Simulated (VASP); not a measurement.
# ZnGa3 (Pm-3m) in VASP: further runs

The runs below take ZnGa3 through single point, relaxation of cell and atoms, with PBEsol.

Everything below comes from runs of VASP 6.6.1. Logs are shortened: lines on timing, memory, paths and dates and some standing lists are left out, and cuts for length are marked.

## 1. The cell of the first run

The structure is cubic, space group Pm-3m (No. 221). The conventional cell has a = 4.073 Å, b = 4.073 Å, c = 4.073 Å, α = 90.00°, β = 90.00°, γ = 90.00°. Zn (site symmetry m-3m) has 12 Ga at 2.88 Å within 3.8 Å. Ga (site symmetry 4/mmm) has 4 Zn at 2.88 Å and 8 Ga at 2.88 Å within 3.8 Å.

## 2. Single point, PBEsol

File INCAR:

```
SYSTEM = ZnGa3
  PREC = Accurate
  ENCUT = 500
  EDIFF = 1E-6
  ISMEAR = -1
  SIGMA = 0.1
  LREAL = .False.
  LASPH = .True.
  NELM = 120
  ALGO = Normal
  ISIF = 2
  LWAVE = .False.
  LCHARG = .False.
  GGA = PS
  NBANDS = 34
  GGA_COMPAT = .False.
```

File KPOINTS:

```
regular mesh
0
Gamma
  6 6 6
  0 0 0
```

File POSCAR:

```
ZnGa3
1.0
    4.0734613977      0.0000000000      0.0000000000
    0.0000000000      4.0734613977      0.0000000000
    0.0000000000      0.0000000000      4.0734613977
Zn Ga
1 3
Direct
    0.0000000000      0.0000000000      0.0000000000
    0.0000000000      0.5000000000      0.5000000000
    0.5000000000      0.0000000000      0.5000000000
    0.5000000000      0.5000000000      0.0000000000
```

Potentials or basis: VASP PAW PBE potentials, release 64 (Zn, Ga_d).

The run is started by

```console
$ cat potpaw_PBE.64/Zn/POTCAR potpaw_PBE.64/Ga_d/POTCAR > POTCAR
$ mpirun -np 1 vasp_std > vasp.out
```

OUTCAR:

```text
SYSTEM = ZnGa3
   PREC = Accurate
   ENCUT = 500
   EDIFF = 1E-6
   ISMEAR = -1
   LREAL = .False.
   LASPH = .True.
   NELM = 120
   ISIF = 2
   GGA = PS

 ion  position               nearest neighbor table
   1  0.000  0.000  0.000-   2 2.88   3 2.88   4 2.88   2 2.88   3 2.88   2 2.88   4 2.88   2 2.88
                             3 2.88   4 2.88   3 2.88   4 2.88
   2  0.000  0.500  0.500-   1 2.88   3 2.88   4 2.88   1 2.88   4 2.88   1 2.88   3 2.88   1 2.88
                             3 2.88   4 2.88   4 2.88   3 2.88
   3  0.500  0.000  0.500-   1 2.88   2 2.88   4 2.88   1 2.88   4 2.88   2 2.88   4 2.88   4 2.88
                             1 2.88   2 2.88   1 2.88   2 2.88
   4  0.500  0.500  0.000-   1 2.88   2 2.88   3 2.88   2 2.88   3 2.88   1 2.88   3 2.88   3 2.88
                             1 2.88   2 2.88   2 2.88   1 2.88

  LATTYP: Found a simple cubic cell.
 ALAT       =     4.0734613977

  Lattice vectors:

 A1 = (   4.0734613977,   0.0000000000,   0.0000000000)
 A2 = (   0.0000000000,   4.0734613977,   0.0000000000)
 A3 = (   0.0000000000,   0.0000000000,   4.0734613977)

Analysis of symmetry for initial positions (statically):
=====================================================================
 Subroutine PRICEL returns:
 Original cell was already a primitive cell.

 Routine SETGRP: Setting up the symmetry group for a
 simple cubic supercell.

 Subroutine GETGRP returns: Found 48 space group operations
 (whereof 48 operations were pure point group operations)
 out of a pool of 48 trial point group operations.

The static configuration has the point symmetry O_h .

Analysis of symmetry for dynamics (positions and initial velocities):
=====================================================================
 Subroutine PRICEL returns:
 Original cell was already a primitive cell.

 Routine SETGRP: Setting up the symmetry group for a
 simple cubic supercell.

 Subroutine GETGRP returns: Found 48 space group operations
 (whereof 48 operations were pure point group operations)
 out of a pool of 48 trial point group operations.

The dynamic configuration has the point symmetry O_h .

 Subroutine INISYM returns: Found 48 space group operations
 (whereof 48 operations are pure point group operations),
 and found     1 'primitive' translations

----------------------------------------------------------------------------------------

                                     Primitive cell

  volume of cell :      67.5913

  direct lattice vectors                    reciprocal lattice vectors
     4.073461398  0.000000000  0.000000000     0.245491463  0.000000000  0.000000000
     0.000000000  4.073461398  0.000000000     0.000000000  0.245491463  0.000000000
     0.000000000  0.000000000  4.073461398     0.000000000  0.000000000  0.245491463

  length of vectors
     4.073461398  4.073461398  4.073461398     0.245491463  0.245491463  0.245491463

  position of ions in fractional coordinates (direct lattice)
     0.000000000  0.000000000  0.000000000
     0.000000000  0.500000000  0.500000000
     0.500000000  0.000000000  0.500000000
     0.500000000  0.500000000  0.000000000

  ion indices of the primitive-cell ions
   primitive index   ion index
                 1           1
                 2           2
                 3           3
                 4           4

----------------------------------------------------------------------------------------

 KPOINTS: regular mesh

Automatic generation of k-mesh.
 Grid dimensions read from file:
 generate k-points for:    6    6    6

 Generating k-lattice:

  Cartesian coordinates                     Fractional coordinates (reciprocal lattice)
     0.040915244  0.000000000  0.000000000     0.166666667  0.000000000  0.000000000
     0.000000000  0.040915244  0.000000000     0.000000000  0.166666667  0.000000000
     0.000000000  0.000000000  0.040915244     0.000000000  0.000000000  0.166666667

  Length of vectors
     0.040915244  0.040915244  0.040915244

  Shift w.r.t. Gamma in fractional coordinates (k-lattice)
     0.000000000  0.000000000  0.000000000

 Subroutine IBZKPT returns following result:
 ===========================================

 Found     20 irreducible k-points:

 Following reciprocal coordinates:
            Coordinates               Weight
  0.000000  0.000000  0.000000      1.000000
  0.166667  0.000000  0.000000      6.000000
  0.333333  0.000000  0.000000      6.000000
  0.500000  0.000000  0.000000      3.000000
  0.166667  0.166667  0.000000     12.000000
  0.333333  0.166667  0.000000     24.000000
[... 12 lines left out ...]
  0.500000  0.500000  0.333333      6.000000
  0.500000  0.500000  0.500000      1.000000
   k-points           NKPTS =     20   k-points in BZ     NKDIM =     20   number of bands    NBANDS=     34
   number of dos      NEDOS =    301   number of ions     NIONS =      4
   total plane-waves  NPLWV =  27000
   dimension x,y,z NGX =    30 NGY =   30 NGZ =   30
   dimension x,y,z NGXF=    60 NGYF=   60 NGZF=   60
   ions per type =               1   3
   NGX,Y,Z   is equivalent  to a cutoff of  12.24, 12.24, 12.24 a.u.
   NGXF,Y,Z  is equivalent  to a cutoff of  24.49, 24.49, 24.49 a.u.
 SYSTEM =  ZnGa3
   PREC   = accura    normal or accurate (medium, high low for compatibility)
   ISTART =      0    job   : 0-new  1-cont  2-samecut
   ICHARG =      2    charge: 1-file 2-atom 10-const
   ISPIN  =      1    spin polarized calculation?
   LNONCOLLINEAR =      F non collinear calculations
   LSORBIT =      F    spin-orbit coupling
   LASPH  =      T    aspherical Exc in radial PAW
   ENCUT  =  500.0 eV  36.75 Ry    6.06 a.u.   7.43  7.43  7.43*2*pi/ulx,y,z
   NELM   =    120;   NELMIN=  2; NELMDL= -5     # of ELM steps
   EDIFF  = 0.1E-05   stopping-criterion for ELM
   LREAL  =      F    real-space projection
   EDIFFG = 0.1E-04   stopping-criterion for IOM
   NSW    =      0    number of steps for IOM
   IBRION =     -1    ionic relax: 0-MD 1-quasi-New 2-CG
   NFREE  =      0    steps in history (QN), initial steepest desc. (CG)
   ISIF   =      2    stress and relaxation
   ISYM   =      2    0-nonsym 1-usesym 2-fastsym
   POTIM  = 0.5000    time-step for ionic-motion
   TEBEG  =    0.0;   TEEND  =   0.0 temperature during run
   PSTRESS=    0.0 pullay stress
   NELECT =      51.0000    total number of electrons
   NUPDOWN=      -1.0000    fix difference up-down
   EMIN   =  10.00;   EMAX   =-10.00  energy-range for DOS
   EFERMI =   0.00;   METHOD = LEGACY
   ISMEAR =    -1;   SIGMA  =   0.10  broadening in eV -4-tet -1-fermi 0-gaus
   EFERMI_NEDOS =   21; number of points for ismear=-14 and -15
   IALGO  =     38    algorithm
   IMIX   =      4    mixing-type and parameters
     AMIX     =   0.40;   BMIX     =  1.00
     AMIX_MAG =   1.60;   BMIX_MAG =  1.00
  volume/ion in A,a.u.               =      16.90       114.03
  Fermi-wavevector in a.u.,A,eV,Ry     =   1.490395  2.816438 30.222298  2.221276
  Thomas-Fermi vector in A             =   2.603182
   LORBIT       =      0    0 simple, 1 ext, 2 COOP (PROOUT), +10 PAW based schemes
   GGA     = PS    functional components
   LHFCALC =     F    Hartree Fock is set to
   AEXX    =    0.0000 exact exchange contribution
   IVDW    =     0    specifies the selected vdW correction
   LEPSILON=     F    determine dielectric tensor
   LRPA    =     F    only Hartree local field effects (RPA)
 non-spin polarized calculation
  energy-cutoff  :      500.00
  volume of cell :       67.59
 maximum number of plane-waves:      1743
 NGX is ok and might be reduce to    30
   NGX = 15   NGY = 15   NGZ = 15

 number of electron      51.0000083 magnetization

 Free energy of the ion-electron system (eV)
  ---------------------------------------------------
  ext. energy  EPLUGINS =         0.00000000
  ---------------------------------------------------
  free energy    TOTEN  =       -11.49437100 eV

  energy without entropy =      -11.44460399  energy(sigma->0) =      -11.46948750

 E-fermi :   5.4548     XC(G=0): -11.5805

 val. band max:        5.4529102782   @ k =   0.5000   0.3333   0.3333
 cond. band min:       5.6715239640   @ k =   0.5000   0.1667   0.0000
 fundamental gap:      0.2186136858
 Fermi energy:         5.4548252138

 k-point     1 :       0.0000    0.0000    0.0000
  band No.  band energies     occupation
      1      -9.6845      2.00000
      2      -9.6609      2.00000
      3      -9.6609      2.00000
      4      -9.6609      2.00000
      5      -9.5437      2.00000
      6      -9.5437      2.00000
[... 26 lines left out ...]
     33      11.7144      0.00000
     34      14.8109      0.00000

 k-point     2 :       0.1667    0.0000    0.0000
  band No.  band energies     occupation
      1      -9.6603      2.00000
      2      -9.6543      2.00000
      3      -9.6352      2.00000
      4      -9.6352      2.00000
      5      -9.5376      2.00000
      6      -9.5227      2.00000
[... 26 lines left out ...]
     33      11.6424      0.00000
     34      15.0095      0.00000

 k-point     3 :       0.3333    0.0000    0.0000
  band No.  band energies     occupation
      1      -9.6400      2.00000
      2      -9.6026      2.00000
      3      -9.5639      2.00000
      4      -9.5639      2.00000
      5      -9.5218      2.00000
      6      -9.4710      2.00000
[... 26 lines left out ...]
     33      12.4579      0.00000
     34      15.6000      0.00000
[... 556 lines left out ...]
 k-point    19 :       0.5000    0.5000    0.3333
  band No.  band energies     occupation
      1      -9.5889      2.00000
      2      -9.5697      2.00000
      3      -9.5689      2.00000
      4      -9.5689      2.00000
      5      -9.5087      2.00000
      6      -9.5087      2.00000
[... 26 lines left out ...]
     33      16.0453      0.00000
     34      16.2889      0.00000

 k-point    20 :       0.5000    0.5000    0.5000
  band No.  band energies     occupation
      1      -9.6082      2.00000
      2      -9.5841      2.00000
      3      -9.5841      2.00000
      4      -9.5841      2.00000
      5      -9.5129      2.00000
      6      -9.5129      2.00000
[... 26 lines left out ...]
     33      16.4456      0.00000
     34      18.0418      0.00000

------------------------ aborting loop because EDIFF is reached ----------------------------------------

  FORCE on cell =-STRESS in cart. coord.  units (eV):
  Direction    XX          YY          ZZ          XY          YZ          ZX
  --------------------------------------------------------------------------------------
  -------------------------------------------------------------------------------------
  Total        0.0315582      0.0315582      0.0315582      0.0000000     -0.0000000      0.0000000
  in kB        0.7480529      0.7480529      0.7480529      0.0000000     -0.0000000      0.0000000
  external PRESSURE =       0.7480529 kB  Pullay stress =       0.0000000 kB

 VOLUME and BASIS-vectors are now :
 -----------------------------------------------------------------------------
  energy-cutoff  :      500.00
  volume of cell :       67.59
      direct lattice vectors                 reciprocal lattice vectors
     4.073461398  0.000000000  0.000000000     0.245491463  0.000000000  0.000000000
     0.000000000  4.073461398  0.000000000     0.000000000  0.245491463  0.000000000
     0.000000000  0.000000000  4.073461398     0.000000000  0.000000000  0.245491463

 POSITION                                       TOTAL-FORCE (eV/Angst)
 -----------------------------------------------------------------------------------
      0.00000      0.00000      0.00000         0.000000      0.000000      0.000000
      0.00000      2.03673      2.03673         0.000000      0.000000      0.000000
      2.03673      0.00000      2.03673         0.000000      0.000000      0.000000
      2.03673      2.03673      0.00000         0.000000      0.000000      0.000000
 -----------------------------------------------------------------------------------
    total drift:                                0.000000      0.000000     -0.000000

  FREE ENERGIE OF THE ION-ELECTRON SYSTEM (eV)
  ---------------------------------------------------
  free  energy   TOTEN  =       -11.4943709964 eV

  energy  without entropy=      -11.4446039938  energy(sigma->0) =      -11.46948750
```

Run time: 49 s. Hardware: 1 thread of Intel Xeon 8481C, shared host; peak memory 0.18 GiB.

What came out:

* Free energy: -11.4944 eV
* Pressure: 0.1 GPa
* Band gap on the k mesh: zero (an odd number of electrons rules out a gap without spin polarisation)

Levels at points of the mesh, in eV from the Fermi level:
```tsv
k point	band 22	band 23	band 24	band 25	band 26	band 27	band 28	band 29	band 30	band 31
(0.00, 0.00, 0.00)	-2.51	-2.51	-2.51	-1.77	-1.77	-0.38	5.42	5.42	5.42	6.26
(0.50, 0.00, 0.00)	-7.16	-1.00	-0.05	-0.05	0.43	0.43	0.51	1.88	1.95	8.03
(0.50, 0.50, 0.00)	-6.90	-6.24	-5.64	2.15	2.32	2.56	2.56	2.77	2.77	3.61
(0.50, 0.50, 0.50)	-4.53	-4.53	-4.52	-3.96	-3.96	-3.96	-2.79	10.83	10.83	10.99
```

Caveat: the PAW data sets were made with another functional, which shifts forces and pressure a little.

## 3. Single point, PBEsol

This run uses another cell than the first one, of 27.39 Å³/atom.

File INCAR:

```
SYSTEM = ZnGa3
PREC = Accurate ; ENCUT = 500
EDIFF = 1E-6 ; ISMEAR = -1
SIGMA = 0.1 ; LREAL = .FALSE.
LASPH = .TRUE. ; NELM = 120
ALGO = Normal ; ISIF = 2
LWAVE = .FALSE. ; LCHARG = .TRUE.
GGA = PS ; LELF = .TRUE.
LVHAR = .TRUE. ; NBANDS = 34
GGA_COMPAT = .FALSE.
```

File KPOINTS:

```
regular mesh
0
G
  5 5 5
  0 0 0
```

File POSCAR:

```
ZnGa3
1.0
    4.7848547640      0.0000000000      0.0000000000
    0.0000000000      4.7848547640      0.0000000000
    0.0000000000      0.0000000000      4.7848547640
Zn Ga
1 3
Direct
    0.0000000000      0.0000000000      0.0000000000
    0.5000000000      0.0000000000      0.0000000000
    0.0000000000      0.0000000000      0.5000000000
    0.0000000000      0.5000000000      0.0000000000
```

Potentials or basis: VASP PAW PBE potentials, release 64 (Zn, Ga_d).

The run is started by

```console
$ cat potpaw_PBE.64/Zn/POTCAR potpaw_PBE.64/Ga_d/POTCAR > POTCAR
$ mpirun -np 1 vasp_std > vasp.out
```

Run time: 49 s. Hardware: 1 thread of Intel Xeon (Emerald Rapids), shared host; peak memory 0.21 GiB.

Results (log left out):

- Free energy: -9.3063 eV
- Pressure: 0.4 GPa
- Band gap on the k mesh: zero (an odd number of electrons rules out a gap without spin polarisation)

Levels at points of the mesh, in eV from the Fermi level:
| k point | band 23 | band 24 | band 25 | band 26 | band 27 | band 28 | band 29 | band 30 |
| --- | --- | --- | --- | --- | --- | --- | --- | --- |
| (0.00, 0.00, 0.00) | -3.11 | -2.54 | -2.54 | -2.54 | 0.87 | 3.64 | 3.64 | 3.64 |

Caveat: the PAW data sets were made with another functional, which shifts forces and pressure a little.

## 4. Relaxation of cell and atoms, PBEsol

This run uses another cell than the first one, of 16.85 Å³/atom.

File INCAR:

```
  PREC = Accurate
  ENCUT = 500
  EDIFF = 1E-7
  ISMEAR = -1
  SIGMA = 0.1
  LREAL = False
  LASPH = True
  NELM = 120
  ALGO = Normal
  ISIF = 3
  LWAVE = False
  LCHARG = False
  GGA = PS
  IBRION = 2
  NSW = 80
  EDIFFG = -0.01
  GGA_COMPAT = False
  NELMIN = 4
```

File KPOINTS:

```
Automatic mesh
0
Gamma
  6 6 6
```

File POSCAR:

```
ZnGa3
1.0
    4.0700000000      0.0000000000      0.0000000000
    0.0000000000      4.0700000000      0.0000000000
    0.0000000000      0.0000000000      4.0700000000
Zn Ga
1 3
Direct
    0.0000000000      0.0000000000      0.0000000000
    0.0000000000      0.5000000000      0.5000000000
    0.5000000000      0.0000000000      0.5000000000
    0.5000000000      0.5000000000      0.0000000000
```

The run is started by

```console
$ cat potpaw_PBE.64/Zn/POTCAR potpaw_PBE.64/Ga_d/POTCAR > POTCAR
$ mpirun -np 1 vasp_std > vasp.out
```

Run time: 55 s. Hardware: 1 thread of Intel Xeon 8481C, shared host; peak memory 0.19 GiB.

It converged, with:

* Free energy: -11.4944 eV
* Relaxed volume: 16.92 Å³/atom
* Relaxed cell: a = 4.075 Å, b = 4.075 Å, c = 4.075 Å, α = 90.00°, β = 90.00°, γ = 90.00°
* Space group after relaxing (to 0.1 Å): Pm-3m (No. 221)
* Energy gained by relaxing: 0.1 meV/atom
* Ionic steps: 2
* Pressure after relaxing: 0.0 GPa
* Band gap on the k mesh: zero (an odd number of electrons rules out a gap without spin polarisation)

Step by step:
| step | energy change (eV) | largest force (eV/Å) | pressure (GPa) | volume (Å³) |
| --- | --- | --- | --- | --- |
| 1 | 0.0000 | 0.0000 | 0.26 | 67.42 |
| 2 | -0.0002 | 0.0000 | 0.01 | 67.69 |

Final structure:
```
CELL_PARAMETERS angstrom
4.07543 0.00000 0.00000
0.00000 4.07543 0.00000
0.00000 0.00000 4.07543
ATOMIC_POSITIONS crystal
Zn 0.00000 0.00000 0.00000
Ga 0.00000 0.50000 0.50000
Ga 0.50000 0.00000 0.50000
Ga 0.50000 0.50000 0.00000
```

Levels at points of the mesh, in eV from the Fermi level:
```
           k point  band 22  band 23  band 24  band 25  band 26  band 27  band 28  band 29  band 30
(0.00, 0.00, 0.00)    -2.50    -2.50    -2.50    -1.77    -1.77    -0.38     5.42     5.42     5.42
(0.50, 0.00, 0.00)    -7.16    -1.01    -0.05    -0.05     0.43     0.43     0.51     1.88     1.95
(0.50, 0.50, 0.00)    -6.90    -6.23    -5.63     2.15     2.32     2.56     2.56     2.76     2.76
(0.50, 0.50, 0.50)    -4.53    -4.53    -4.51    -3.95    -3.95    -3.95    -2.79    10.82    10.82
```

Caveat: the PAW data sets were made with another functional, which shifts forces and pressure a little.

## 5. The runs side by side

| task | cell | k mesh | gap on the mesh (eV) | pressure (GPa) |
| --- | --- | --- | --- | --- |
| single point | a = 4.073 Å, 4 atoms, atomic positions A | 6 × 6 × 6 | none | 0.1 |
| single point | a = 4.785 Å, 4 atoms, atomic positions B | 5 × 5 × 5 | none | 0.4 |
| relaxation of cell and atoms | relaxed from a = 4.070 Å, 4 atoms, atomic positions A | 6 × 6 × 6 | none | 0.0 |

Alike in all rows: level PBEsol; potentials or basis VASP PAW PBE potentials, release 64 (Zn, Ga_d); no spin polarisation; cutoff (eV) 500; smearing fermi-dirac 0.1 eV.

Caveats: the PAW data sets were made with another functional, which shifts forces and pressure a little.

Total energies depend on the potentials used, so only differences within one code and one set of settings carry meaning.

The gap in the log of VASP goes by the Fermi energy; the results here count the filled bands.